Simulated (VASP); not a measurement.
These are modified Becke-Johnson potential (mBJ), VASP's LDA PAW potentials (set 64) (plane waves; VASP) values and carry that method's errors.

The input files of a VASP run:

### POSCAR
```
InP
1
    4.0433135913     0.0000000000     0.0000000000
    0.0000000000     4.0433135913     0.0000000000
    0.0000000000     0.0000000000     5.9444602219
In P
2 2
Direct
  0.0000000000   0.0000000000   0.0000000000
  0.5000000000   0.5000000000   0.5000000000
  0.5000000000   0.0000000000   0.2500000000
  0.0000000000   0.5000000000   0.7500000000
```

File KPOINTS:
```
Regular mesh
0
G
6 6 4
```

File KPOINTS_OPT:
```
k-points along high-symmetry lines
15
Line-mode
Reciprocal
  0.000000   0.000000   0.000000 ! GAMMA
  0.500000   0.500000   0.000000 ! S

  0.000000   0.000000   0.000000 ! GAMMA
  0.000000   0.000000   0.500000 ! Z

  0.000000   0.000000   0.000000 ! GAMMA
  0.500000   0.000000   0.000000 ! X

  0.000000   0.000000   0.000000 ! GAMMA
  0.000000   0.500000   0.000000 ! Y

  0.000000   0.000000   0.000000 ! GAMMA
  0.500000   0.000000   0.500000 ! U

  0.000000   0.000000   0.000000 ! GAMMA
  0.000000   0.500000   0.500000 ! T

  0.500000   0.500000   0.000000 ! S
  0.500000   0.500000   0.500000 ! R

  0.000000   0.000000   0.500000 ! Z
  0.500000   0.500000   0.500000 ! R
```

**INCAR**
```
# general
SYSTEM   =  InP
PREC     =  Accurate
ENCUT    =  400
LREAL    =  .FALSE.
LASPH    =  .TRUE.

# electronic loop
EDIFF    =  1E-6
NELM     =  200
ALGO     =  Normal
LMAXMIX  =  4
LMIXTAU  =  .TRUE.

# smearing
ISMEAR   =  0
SIGMA    =  0.05

# functional
METAGGA  =  MBJ

# ions
ISIF     =  0

# output
LWAVE    =  .FALSE.
LCHARG   =  .FALSE.
LORBIT   =  11
```

POTCAR, in this order: In_d P (LDA.64 set). Program: vasp_std. Read from the step before: WAVECAR.

The run wrote:

### OSZICAR
```
       N       E                     dE             d eps       ncg     rms          rms(c)
DAV:   1    -0.163306363261E+03   -0.16331E+03   -0.27882E+00  1740   0.250E+01    0.228E+00
DAV:   2    -0.163724980374E+03   -0.41862E+00   -0.27329E+00  1320   0.126E+01    0.628E+00
DAV:   3    -0.163818508201E+03   -0.93528E-01   -0.12547E-01  1680   0.258E+00    0.680E+00
DAV:   4    -0.163801105381E+03    0.17403E-01   -0.44312E-03  2142   0.515E-01    0.672E+00
DAV:   5    -0.163691654710E+03    0.10945E+00   -0.41391E-03  1522   0.604E-01    0.645E+00
DAV:   6    -0.162453064671E+03    0.12386E+01   -0.17542E-01  1746   0.678E+00    0.537E+00
DAV:   7    -0.162310790728E+03    0.14227E+00   -0.53152E-02  1600   0.180E+00    0.555E+00
DAV:   8    -0.162752703856E+03   -0.44191E+00   -0.20250E-02  1470   0.115E+00    0.700E+00
DAV:   9    -0.161770544144E+03    0.98216E+00   -0.10697E-01  1928   0.210E+00    0.289E+00
DAV:  10    -0.161864039210E+03   -0.93495E-01   -0.25861E-02  1340   0.142E+00    0.280E+00
DAV:  11    -0.161853429245E+03    0.10610E-01   -0.75152E-04  1488   0.253E-01    0.277E+00
DAV:  12    -0.161876509874E+03   -0.23081E-01   -0.19108E-04  1788   0.943E-02    0.271E+00
DAV:  13    -0.161741266240E+03    0.13524E+00   -0.50612E-03  1536   0.390E-01    0.169E+00
DAV:  14    -0.161790812558E+03   -0.49546E-01   -0.40692E-03  1620   0.647E-01    0.122E+00
DAV:  15    -0.161802059868E+03   -0.11247E-01   -0.86908E-04  1358   0.210E-01    0.895E-01
DAV:  16    -0.161783333140E+03    0.18727E-01   -0.30056E-03  1588   0.382E-01    0.317E-01
DAV:  17    -0.161794454346E+03   -0.11121E-01   -0.53066E-04  1410   0.146E-01    0.324E-01
DAV:  18    -0.161779900143E+03    0.14554E-01   -0.24393E-04  1338   0.103E-01    0.170E-01
DAV:  19    -0.161777148983E+03    0.27512E-02   -0.50898E-05  1370   0.906E-02    0.141E-01
DAV:  20    -0.161770159482E+03    0.69895E-02   -0.54565E-05  1546   0.450E-02    0.552E-02
DAV:  21    -0.161767055064E+03    0.31044E-02   -0.13984E-05  1492   0.235E-02    0.294E-02
DAV:  22    -0.161766005646E+03    0.10494E-02   -0.24993E-06  1176   0.142E-02    0.127E-02
DAV:  23    -0.161765993075E+03    0.12571E-04   -0.45895E-07   732   0.513E-03    0.139E-02
DAV:  24    -0.161764848390E+03    0.11447E-02   -0.24434E-07   714   0.527E-03    0.715E-03
DAV:  25    -0.161765254151E+03   -0.40576E-03   -0.34020E-07   714   0.628E-03    0.370E-03
DAV:  26    -0.161764930007E+03    0.32414E-03   -0.97837E-08   690   0.398E-03    0.183E-03
DAV:  27    -0.161764998365E+03   -0.68358E-04   -0.48226E-08   696   0.277E-03    0.159E-03
DAV:  28    -0.161764996036E+03    0.23288E-05   -0.35837E-08   672   0.169E-03    0.169E-03
DAV:  29    -0.161764990369E+03    0.56668E-05   -0.20155E-08   678   0.125E-03    0.222E-03
DAV:  30    -0.161764991636E+03   -0.12667E-05   -0.15266E-08   672   0.985E-04    0.294E-03
DAV:  31    -0.161764990729E+03    0.90669E-06   -0.10115E-08   660   0.932E-04
   1 F= -.16176499E+03 E0= -.16176499E+03  d E =-.416829E-16
       N       E                     dE             ncg
       N       E                     dE             ncg
       N       E                     dE             ncg
       N       E                     dE             ncg
```

**OUTCAR**
```
------------------------ aborting loop because EDIFF is reached ----------------------------------------
  volume of cell :       97.18
      direct lattice vectors                 reciprocal lattice vectors
     4.043313591  0.000000000  0.000000000     0.247321900  0.000000000  0.000000000
     0.000000000  4.043313591  0.000000000     0.000000000  0.247321900  0.000000000
     0.000000000  0.000000000  5.944460222     0.000000000  0.000000000  0.168223853
  FREE ENERGIE OF THE ION-ELECTRON SYSTEM (eV)
  ---------------------------------------------------
  free  energy   TOTEN  =      -161.7649907291 eV

  energy  without entropy=     -161.7649907291  energy(sigma->0) =     -161.76499073

     CMBJ =    1.0000

     CMBJA=   -0.0120

     CMBJB=    1.0230

     CMBJE=    0.5000

    CMBJ =    1.2244

 total charge

# of ion       s       p       d       tot
------------------------------------------
    1        0.763   0.812   9.921  11.496
    2        0.763   0.812   9.921  11.496
    3        1.006   1.588   0.000   2.594
    4        1.006   1.588   0.000   2.594
--------------------------------------------------
tot          3.538   4.799  19.843  28.179
```
(Selected blocks of OUTCAR.)

### OUTCAR
```
 val. band max:        5.6086049837   @ k =   0.0000   0.0000   0.0000

 cond. band min:       7.3863067848   @ k =   0.0000   0.0000   0.0000


 Fermi energy:         5.8818796905

 k-point     1 :       0.0000    0.0000    0.0000
  band No.  band energies     occupation
      1      -9.2172      2.00000
      2      -9.0439      2.00000
      3      -9.0251      2.00000
      4      -9.0251      2.00000
      5      -8.9219      2.00000
      6      -8.9219      2.00000
      7      -8.8676      2.00000
      8      -8.8362      2.00000
      9      -8.8263      2.00000
     10      -8.8056      2.00000
     11      -5.9969      2.00000
     12      -3.6783      2.00000
     13      -0.1347      2.00000
     14       3.4178      2.00000
     15       3.4178      2.00000
     16       5.4042      2.00000
     17       5.6086      2.00000
     18       5.6086      2.00000
     19       7.3863      0.00000
     20       8.1229      0.00000
     21       8.7600      0.00000
     22      10.2728      0.00000

 k-point     2 :       0.1667    0.0000    0.0000
  band No.  band energies     occupation
      1      -9.2035      2.00000
      2      -9.0500      2.00000
      3      -9.0298      2.00000
      4      -9.0177      2.00000
      5      -8.9379      2.00000
      6      -8.9282      2.00000
      7      -8.8571      2.00000
      8      -8.8391      2.00000
      9      -8.8233      2.00000
     10      -8.8129      2.00000
     11      -5.7765      2.00000
     12      -3.6377      2.00000
     13      -0.0366      2.00000
     14       2.7375      2.00000
     15       3.5927      2.00000
     16       4.2174      2.00000
     17       4.9416      2.00000
     18       5.5263      2.00000
     19       8.3121      0.00000
     20       8.5492      0.00000
     21       9.8027      0.00000
     22      10.1230      0.00000

 k-point     3 :       0.3333    0.0000    0.0000
  band No.  band energies     occupation
      1      -9.1757      2.00000
...
```

mBJ is a potential without an energy functional, so only the levels count. Unless said otherwise, spin-orbit coupling is left out, though it shifts the bands of the heavy elements here.

The compound is InP in the zinc blende structure. This cell is a film held at an in-plane strain of -2 % and -2 %.
